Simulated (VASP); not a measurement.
Calculation: PBE GGA, VASP's PBE PAW potentials (set 64) (plane waves; VASP).

A VASP calculation is set up with these files.

### INCAR
```
SYSTEM=AgCl
LREAL=.FALSE.   # projection in real space or not
LWAVE=.FALSE.
PREC=Accurate
LCHARG=.FALSE.
ISIF=2   # forces and stress, cell fixed
ISMEAR=0   # Gaussian
LMAXMIX=4
EDIFF=1E-6
NELM=100   # most electronic steps
ALGO=Normal
SIGMA=0.05
GGA=PE   # PBE
LASPH=.TRUE.
ENCUT=400   # plane-wave cut-off (eV)
```

**POSCAR**
```
AgCl
1.0
  0.0000000000   2.8480410000   2.7824160000
  2.8455460000   0.0000000000   2.7824160000
  2.8455460000   2.8480410000   0.0000000000
Ag Cl
1 1
Direct
  0.0000000000   0.0000000000   0.0000000000
  0.4941980000   0.5058020000   0.5058020000
```

KPOINTS:
```
K-points
0
Gamma
 7 7 7
```

POTCAR, in this order: Ag Cl (PBE.64 set). Program: vasp_std.

Output

### OSZICAR
```
       N       E                     dE             d eps       ncg     rms          rms(c)
DAV:   1     0.839425999853E+02    0.83943E+02   -0.75893E+03  1808   0.995E+02
DAV:   2    -0.216400892532E+01   -0.86107E+02   -0.80495E+02  2059   0.223E+02
DAV:   3    -0.556603032964E+01   -0.34020E+01   -0.33931E+01  1859   0.476E+01
DAV:   4    -0.559336659444E+01   -0.27336E-01   -0.27333E-01  1969   0.486E+00
DAV:   5    -0.559377346079E+01   -0.40687E-03   -0.40686E-03  1879   0.585E-01    0.549E+00
DAV:   6    -0.540186199920E+01    0.19191E+00   -0.34558E-01  1771   0.790E+00    0.362E+00
DAV:   7    -0.539800871048E+01    0.38533E-02   -0.10540E-01  1734   0.260E+00    0.188E+00
DAV:   8    -0.539739249028E+01    0.61622E-03   -0.60737E-03  1744   0.956E-01    0.292E-01
DAV:   9    -0.539744489204E+01   -0.52402E-04   -0.73956E-04  1854   0.415E-01    0.533E-02
DAV:  10    -0.539752625201E+01   -0.81360E-04   -0.14913E-04  1744   0.119E-01    0.322E-02
DAV:  11    -0.539753158224E+01   -0.53302E-05   -0.50481E-06  1844   0.203E-02    0.486E-03
DAV:  12    -0.539753166547E+01   -0.83221E-07   -0.27999E-07  1212   0.593E-03
   1 F= -.53975317E+01 E0= -.53975317E+01  d E =-.531533E-14
```

File OUTCAR:
```
------------------------ aborting loop because EDIFF is reached ----------------------------------------
  FORCE on cell =-STRESS in cart. coord.  units (eV):
  Direction    XX          YY          ZZ          XY          YZ          ZX
  --------------------------------------------------------------------------------------
  Total       -0.3103528     -0.3224168     -0.2570380      0.0000000      0.0000000      0.0000000
  in kB      -11.0256031    -11.4541873     -9.1315404      0.0000000      0.0000000      0.0000000
  external PRESSURE =     -10.5371103 kB  Pullay stress =       0.0000000 kB
  volume of cell :       45.10
      direct lattice vectors                 reciprocal lattice vectors
     0.000000000  2.848041000  2.782416000    -0.175713202  0.175559270  0.179699944
     2.845546000  0.000000000  2.782416000     0.175713202 -0.175559270  0.179699944
     2.845546000  2.848041000  0.000000000     0.175713202  0.175559270 -0.179699944
  FREE ENERGIE OF THE ION-ELECTRON SYSTEM (eV)
  ---------------------------------------------------
  free  energy   TOTEN  =        -5.3975316655 eV

  energy  without entropy=       -5.3975316655  energy(sigma->0) =       -5.39753167
```
(Selected blocks of OUTCAR.)

The compound is AgCl in the rock salt structure. The cell was not relaxed at this level, atoms are displaced from their ideal sites.
